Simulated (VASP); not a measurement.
Computed with PBE GGA, VASP's PBE PAW potentials (set 64) (plane waves; VASP).

VASP ran on this input.

### POSCAR
```
EuS
1.0
  0.0000000000   3.0447000000   3.0447000000
  3.0447000000   0.0000000000   3.0447000000
  3.0447000000   3.0447000000   0.0000000000
Eu S
1 1
Cart
  0.0000000000   0.0000000000   0.0000000000
  3.0447000000   3.0447000000   3.0447000000
```

File KPOINTS:
```
Automatic mesh
0
Gamma
7 7 7
0 0 0
```

**INCAR**
```
ALGO  =  Normal
AMIX  =  1.0
BMIX  =  1.0
EDIFF  =  1E-6
ENCUT  =  400
GGA  =  PE
IMIX  =  1
ISIF  =  2
ISMEAR  =  0
LASPH  =  .TRUE.
LCHARG  =  .FALSE.
LMAXMIX  =  6
LREAL  =  .FALSE.
LWAVE  =  .FALSE.
NELM  =  100
PREC  =  Accurate
SIGMA  =  0.05
SYSTEM  =  EuS
```

POTCAR, in this order: Eu_2 S (PBE.64 set). Program: vasp_std.

Output

File OSZICAR:
```
       N       E                     dE             d eps       ncg     rms          rms(c)
DAV:   1     0.657212404992E+02    0.65721E+02   -0.52575E+03   448   0.912E+02
DAV:   2    -0.414783816930E+01   -0.69869E+02   -0.65826E+02   643   0.268E+02
DAV:   3    -0.107520868913E+02   -0.66042E+01   -0.64301E+01   737   0.627E+01
DAV:   4    -0.108652218790E+02   -0.11313E+00   -0.11298E+00   680   0.735E+00
DAV:   5    -0.108679095210E+02   -0.26876E-02   -0.26868E-02   735   0.105E+00    0.108E+01
DAV:   6    -0.109122213213E+02   -0.44312E-01   -0.68672E+00   696   0.141E+01    0.547E+00
DAV:   7    -0.109689861369E+02   -0.56765E-01   -0.75092E+00   696   0.145E+01    0.586E+00
DAV:   8    -0.109841767166E+02   -0.15191E-01   -0.80732E+00   690   0.146E+01    0.619E+00
DAV:   9    -0.110383770981E+02   -0.54200E-01   -0.87706E+00   704   0.153E+01    0.649E+00
DAV:  10    -0.110553953875E+02   -0.17018E-01   -0.93773E+00   690   0.157E+01    0.683E+00
DAV:  11    -0.111196658879E+02   -0.64271E-01   -0.10218E+01   696   0.165E+01    0.702E+00
DAV:  12    -0.111359154460E+02   -0.16250E-01   -0.10876E+01   690   0.169E+01    0.738E+00
DAV:  13    -0.112131993705E+02   -0.77284E-01   -0.11881E+01   704   0.179E+01    0.758E+00
DAV:  14    -0.112267811875E+02   -0.13582E-01   -0.12590E+01   690   0.183E+01    0.796E+00
DAV:  15    -0.113178685598E+02   -0.91087E-01   -0.13754E+01   696   0.193E+01    0.816E+00
DAV:  16    -0.113286730962E+02   -0.10805E-01   -0.14524E+01   687   0.197E+01    0.847E+00
DAV:  17    -0.114347902521E+02   -0.10612E+00   -0.15850E+01   704   0.207E+01    0.869E+00
DAV:  18    -0.114403657478E+02   -0.55755E-02   -0.16666E+01   690   0.212E+01    0.902E+00
DAV:  19    -0.115629451268E+02   -0.12258E+00   -0.18177E+01   704   0.222E+01    0.921E+00
DAV:  20    -0.115605185932E+02    0.24265E-02   -0.18989E+01   687   0.227E+01    0.962E+00
DAV:  21    -0.117028929161E+02   -0.14237E+00   -0.20704E+01   704   0.237E+01    0.982E+00
DAV:  22    -0.116915817623E+02    0.11311E-01   -0.21608E+01   687   0.243E+01    0.102E+01
DAV:  23    -0.118552127031E+02   -0.16363E+00   -0.23486E+01   704   0.253E+01    0.104E+01
DAV:  24    -0.118298405042E+02    0.25372E-01   -0.24344E+01   687   0.260E+01    0.108E+01
DAV:  25    -0.120154134352E+02   -0.18557E+00   -0.26421E+01   704   0.269E+01    0.110E+01
DAV:  26    -0.119737123674E+02    0.41701E-01   -0.27212E+01   687   0.276E+01    0.114E+01
DAV:  27    -0.121824696510E+02   -0.20876E+00   -0.29500E+01   696   0.284E+01    0.116E+01
DAV:  28    -0.121182211778E+02    0.64248E-01   -0.30139E+01   687   0.293E+01    0.119E+01
DAV:  29    -0.123495784209E+02   -0.23136E+00   -0.32606E+01   696   0.299E+01    0.121E+01
DAV:  30    -0.122592164429E+02    0.90362E-01   -0.33030E+01   687   0.310E+01    0.125E+01
DAV:  31    -0.125137436566E+02   -0.25453E+00   -0.35662E+01   696   0.314E+01    0.126E+01
DAV:  32    -0.123973395319E+02    0.11640E+00   -0.35882E+01   687   0.326E+01    0.129E+01
DAV:  33    -0.126752026357E+02   -0.27786E+00   -0.38683E+01   696   0.327E+01    0.131E+01
DAV:  34    -0.125308980246E+02    0.14430E+00   -0.38662E+01   684   0.341E+01    0.134E+01
DAV:  35    -0.128298522348E+02   -0.29895E+00   -0.41065E+01   704   0.340E+01    0.135E+01
DAV:  36    -0.126470498382E+02    0.18280E+00   -0.41167E+01   684   0.356E+01    0.137E+01
DAV:  37    -0.129718132849E+02   -0.32476E+00   -0.43657E+01   712   0.351E+01    0.139E+01
DAV:  38    -0.127634250507E+02    0.20839E+00   -0.43601E+01   684   0.369E+01    0.141E+01
DAV:  39    -0.131134166029E+02   -0.34999E+00   -0.46256E+01   712   0.361E+01    0.142E+01
DAV:  40    -0.128707691966E+02    0.24265E+00   -0.45922E+01   684   0.382E+01    0.145E+01
DAV:  41    -0.132597816373E+02   -0.38901E+00   -0.48809E+01   720   0.372E+01    0.146E+01
DAV:  42    -0.129797103004E+02    0.28007E+00   -0.48167E+01   684   0.396E+01    0.148E+01
DAV:  43    -0.134209847025E+02   -0.44127E+00   -0.51548E+01   720   0.383E+01    0.149E+01
DAV:  44    -0.130997650592E+02    0.32122E+00   -0.50719E+01   692   0.411E+01    0.151E+01
DAV:  45    -0.135863803002E+02   -0.48662E+00   -0.54433E+01   720   0.394E+01    0.152E+01
DAV:  46    -0.132163567941E+02    0.37002E+00   -0.53276E+01   692   0.427E+01    0.154E+01
DAV:  47    -0.137386270485E+02   -0.52227E+00   -0.57247E+01   720   0.404E+01    0.155E+01
DAV:  48    -0.133183994068E+02    0.42023E+00   -0.55631E+01   684   0.442E+01    0.156E+01
DAV:  49    -0.138484607503E+02   -0.53006E+00   -0.59359E+01   720   0.412E+01    0.157E+01
DAV:  50    -0.133960169290E+02    0.45244E+00   -0.57344E+01   700   0.452E+01    0.159E+01
DAV:  51    -0.139492278240E+02   -0.55321E+00   -0.61241E+01   720   0.419E+01    0.160E+01
DAV:  52    -0.134576911966E+02    0.49154E+00   -0.58838E+01   684   0.462E+01    0.160E+01
DAV:  53    -0.140086709812E+02   -0.55098E+00   -0.62432E+01   709   0.423E+01    0.160E+01
DAV:  54    -0.134888242774E+02    0.51985E+00   -0.59611E+01   676   0.467E+01    0.161E+01
DAV:  55    -0.140460803142E+02   -0.55726E+00   -0.63122E+01   717   0.425E+01    0.161E+01
DAV:  56    -0.135168697992E+02    0.52921E+00   -0.60224E+01   692   0.471E+01    0.162E+01
DAV:  57    -0.140801245919E+02   -0.56325E+00   -0.63781E+01   717   0.429E+01    0.162E+01
DAV:  58    -0.135333479184E+02    0.54678E+00   -0.60670E+01   684   0.474E+01    0.162E+01
DAV:  59    -0.141025336369E+02   -0.56919E+00   -0.64192E+01   728   0.430E+01    0.163E+01
DAV:  60    -0.135517582580E+02    0.55078E+00   -0.61061E+01   684   0.477E+01    0.164E+01
DAV:  61    -0.141226753886E+02   -0.57092E+00   -0.64654E+01   717   0.432E+01    0.163E+01
DAV:  62    -0.135521356707E+02    0.57054E+00   -0.61181E+01   684   0.478E+01    0.163E+01
DAV:  63    -0.141158015949E+02   -0.56367E+00   -0.64547E+01   720   0.431E+01    0.162E+01
DAV:  64    -0.135575811897E+02    0.55822E+00   -0.61231E+01   692   0.478E+01    0.163E+01
DAV:  65    -0.141342842435E+02   -0.57670E+00   -0.64832E+01   714   0.432E+01    0.163E+01
DAV:  66    -0.135646699749E+02    0.56961E+00   -0.61456E+01   692   0.480E+01    0.163E+01
DAV:  67    -0.141376641516E+02   -0.57299E+00   -0.64906E+01   728   0.432E+01    0.164E+01
DAV:  68    -0.135708538302E+02    0.56681E+00   -0.61582E+01   676   0.480E+01    0.164E+01
DAV:  69    -0.153827715952E+02   -0.18119E+01   -0.65048E+01   717   0.433E+01    0.144E+01
DAV:  70    -0.134216733748E+02    0.19611E+01   -0.77784E+01   676   0.493E+01    0.143E+01
DAV:  71    -0.139581810134E+02   -0.53651E+00   -0.61528E+01   714   0.419E+01    0.160E+01
DAV:  72    -0.134434969239E+02    0.51468E+00   -0.58600E+01   684   0.461E+01    0.161E+01
DAV:  73    -0.304646723084E+02   -0.17021E+02   -0.62129E+01   717   0.423E+01    0.142E+01
DAV:  74    -0.132793990281E+02    0.17185E+02   -0.74004E+01   692   0.477E+01    0.140E+01
DAV:  75    -0.206522776359E+03   -0.19324E+03   -0.19512E+03   717   0.408E+01    0.133E+01
DAV:  76    -0.128020125929E+02    0.19372E+03   -0.10921E+02   676   0.488E+01    0.126E+01
DAV:  77    -0.107836931335E+04   -0.10656E+04   -0.10695E+04   714   0.363E+01    0.189E+01
DAV:  78    -0.213256540135E+03    0.86511E+03   -0.12853E+02   687   0.452E+01    0.154E+01
DAV:  79    -0.779549981005E+02    0.13530E+03   -0.65372E+01   685   0.370E+01    0.170E+01
DAV:  80    -0.423466437124E+03   -0.34551E+03   -0.61244E+01   687   0.390E+01    0.190E+01
DAV:  81    -0.142192849862E+05   -0.13796E+05   -0.14201E+05   717   0.417E+01    0.143E+03
```

File stdout:
```
...
 WARNING: Sub-Space-Matrix is not hermitian in DAV            5
  0.922966584086293
 WARNING: Sub-Space-Matrix is not hermitian in DAV            6
  -2.57024844115180
 WARNING: Sub-Space-Matrix is not hermitian in DAV            7
   1.07616012544752
 WARNING: Sub-Space-Matrix is not hermitian in DAV            8
  0.549165090115473
 WARNING: Sub-Space-Matrix is not hermitian in DAV            9
  -522.536909417046
 WARNING: Sub-Space-Matrix is not hermitian in DAV           10
   10.9773555855683
 WARNING: Sub-Space-Matrix is not hermitian in DAV           11
   3.68336076294587
 WARNING: Sub-Space-Matrix is not hermitian in DAV           12
   516.638517584949
 WARNING: Sub-Space-Matrix is not hermitian in DAV           13
   18.2665707962142
 WARNING: Sub-Space-Matrix is not hermitian in DAV           14
  0.970770114070627
 WARNING: Sub-Space-Matrix is not hermitian in DAV           15
   28.1901386950963
 WARNING: Sub-Space-Matrix is not hermitian in DAV           16
   22.2537046733401

 -----------------------------------------------------------------------------
|                                                                             |
|     EEEEEEE  RRRRRR   RRRRRR   OOOOOOO  RRRRRR      ###     ###     ###     |
|     E        R     R  R     R  O     O  R     R     ###     ###     ###     |
|     E        R     R  R     R  O     O  R     R     ###     ###     ###     |
|     EEEEE    RRRRRR   RRRRRR   O     O  RRRRRR       #       #       #      |
|     E        R   R    R   R    O     O  R   R                               |
|     E        R    R   R    R   O     O  R    R      ###     ###     ###     |
|     EEEEEEE  R     R  R     R  OOOOOOO  R     R     ###     ###     ###     |
|                                                                             |
|     EDDAV: Call to ZHEGV failed. Returncode = 9 2 16                        |
|                                                                             |
|       ---->  I REFUSE TO CONTINUE WITH THIS SICK JOB ... BYE!!! <----       |
|                                                                             |
 -----------------------------------------------------------------------------
```

VASP stops with an error: EDDAV: Call to ZHEGV failed. Returncode = 9 2 16 ----> I REFUSE TO CONTINUE WITH THIS SICK JOB ... BYE!!! <----

The 4f electrons are frozen in the core of the lanthanide potential, so 4f levels, which can set the real gap, and their magnetism are missing.

The compound is EuS in the rock salt structure. The cell was not relaxed at this level. The run is one of a series of settings (AMIX = 1.0, BMIX = 1.0, IMIX = 1 against the base run), some of them coarse on purpose.
